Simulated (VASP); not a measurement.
Here is the system:

```
MoSSe
1.0
    3.24781     0.00000     0.00000
   -1.62390     2.81268     0.00000
    0.00000     0.00000    22.07924
Mo Se S
2 2 2
Direct
  0.33333   0.66667   0.14643
  0.66667   0.33333   0.45545
  0.33333   0.66667   0.53226
  0.33333   0.66667   0.37861
  0.66667   0.33333   0.07662
  0.66667   0.33333   0.21623
```

Computed with PBE GGA, VASP's PBE PAW potentials (set 64) (plane waves; VASP). Settings: 400 eV cut-off, 7×7×1 Γ-centred mesh, Gaussian smearing of 0.050 eV, potentials Mo_sv Se S.

The cell holds a wide vacuum, so values per volume refer to the whole cell.

Estimate the energy per atom (σ→0).

```
Property                       Result
---------------------  --------------
energy per atom (σ→0)  -6.960 eV/atom
```

Only differences to runs with the same potentials and settings are physical.

The cell is a sheet with vacuum, built from a database entry that may be metastable or hypothetical.
